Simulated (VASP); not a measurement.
OSZICAR of a VASP run on MnSb (NiAs type):

OSZICAR:
```
       N       E                     dE             d eps       ncg     rms          rms(c)
DAV:   1     0.314876655288E+03    0.31488E+03   -0.19131E+04  3504   0.139E+03
DAV:   2    -0.105765354910E+02   -0.32545E+03   -0.31469E+03  3188   0.385E+02
DAV:   3    -0.274137885183E+02   -0.16837E+02   -0.16285E+02  3706   0.953E+01
DAV:   4    -0.277834350037E+02   -0.36965E+00   -0.36799E+00  3438   0.135E+01
DAV:   5    -0.277907829029E+02   -0.73479E-02   -0.73465E-02  3568   0.227E+00    0.152E+01
DAV:   6    -0.290585584631E+02   -0.12678E+01   -0.27579E+01  3346   0.532E+01    0.189E+01
DAV:   7    -0.260437091873E+02    0.30148E+01   -0.12028E+01  3246   0.380E+01    0.557E+00
DAV:   8    -0.260896121291E+02   -0.45903E-01   -0.64225E-01  3272   0.445E+00    0.239E+00
DAV:   9    -0.260725856556E+02    0.17026E-01   -0.12172E-01  3372   0.300E+00    0.986E-01
DAV:  10    -0.260744921929E+02   -0.19065E-02   -0.89268E-03  3430   0.756E-01    0.582E-01
DAV:  11    -0.260749344574E+02   -0.44226E-03   -0.76473E-04  3452   0.221E-01    0.276E-01
DAV:  12    -0.260748751454E+02    0.59312E-04   -0.50712E-04  3480   0.157E-01    0.119E-01
DAV:  13    -0.260748836248E+02   -0.84793E-05   -0.10432E-04  3594   0.760E-02    0.482E-02
DAV:  14    -0.260748906447E+02   -0.70199E-05   -0.18212E-05  3502   0.270E-02    0.240E-02
DAV:  15    -0.260748892487E+02    0.13960E-05   -0.27159E-06  2576   0.161E-02    0.107E-02
DAV:  16    -0.260748883216E+02    0.92710E-06   -0.47338E-07  1674   0.492E-03
   1 F= -.26074888E+02 E0= -.26074087E+02  d E =-.260749E+02  mag=     6.0152
       N       E                     dE             d eps       ncg     rms          rms(c)
DAV:   1    -0.260840831633E+02   -0.91939E-02   -0.16830E-01  3226   0.367E+00    0.835E-01
DAV:   2    -0.260828807419E+02    0.12024E-02   -0.56302E-02  3280   0.278E+00    0.869E-01
DAV:   3    -0.260763145348E+02    0.65662E-02   -0.18009E-02  3284   0.154E+00    0.215E-01
DAV:   4    -0.260758517338E+02    0.46280E-03   -0.20742E-03  3260   0.236E-01    0.103E-01
DAV:   5    -0.260757877953E+02    0.63939E-04   -0.24804E-04  3352   0.159E-01    0.400E-02
DAV:   6    -0.260757845027E+02    0.32926E-05   -0.19526E-05  3254   0.330E-02    0.190E-02
DAV:   7    -0.260757857885E+02   -0.12858E-05   -0.31554E-06  2916   0.142E-02    0.583E-03
DAV:   8    -0.260757858372E+02   -0.48660E-07   -0.22859E-07  1626   0.488E-03
   2 F= -.26075786E+02 E0= -.26074945E+02  d E =-.897516E-03  mag=     5.9717
       N       E                     dE             d eps       ncg     rms          rms(c)
DAV:   1    -0.260882906750E+02   -0.12505E-01   -0.24510E-01  3220   0.443E+00    0.101E+00
DAV:   2    -0.260869417306E+02    0.13489E-02   -0.83977E-02  3274   0.339E+00    0.107E+00
DAV:   3    -0.260770295306E+02    0.99122E-02   -0.27280E-02  3282   0.189E+00    0.260E-01
DAV:   4    -0.260763782196E+02    0.65131E-03   -0.29654E-03  3242   0.281E-01    0.127E-01
DAV:   5    -0.260762828435E+02    0.95376E-04   -0.35454E-04  3338   0.191E-01    0.499E-02
DAV:   6    -0.260762777262E+02    0.51173E-05   -0.25846E-05  3258   0.390E-02    0.227E-02
DAV:   7    -0.260762793431E+02   -0.16169E-05   -0.40755E-06  3128   0.163E-02    0.566E-03
DAV:   8    -0.260762792841E+02    0.58943E-07   -0.25737E-07  1606   0.505E-03
   3 F= -.26076279E+02 E0= -.26075507E+02  d E =-.139096E-02  mag=     5.9104
```

Task: Which electronic solver shows in the log?

Result: It is blocked Davidson (ALGO = Normal, or the opening steps of other solvers). The INCAR had ALGO = Normal.

Task: How was spin treated?

Result: Collinear spin (ISPIN = 2): the summary line carries one mag value, 5.91 μB in the cell.

Task: Can the final energy be trusted as converged?

Result: The calculation finished and met its thresholds. It stopped with EDIFF = 1E-6, NELM = 100, NSW = 60 and EDIFFG = -0.02 after 3 ionic steps (PW91 GGA, plane waves, VASP's PBE PAW potentials (set 64)). The moments were started parallel, and other spin orders were not tried in this run.

The compound is MnSb in the NiAs type structure. This run relaxes it. Symmetry was kept, so distortions that lower it aren't found. The start is the result of an earlier pass.
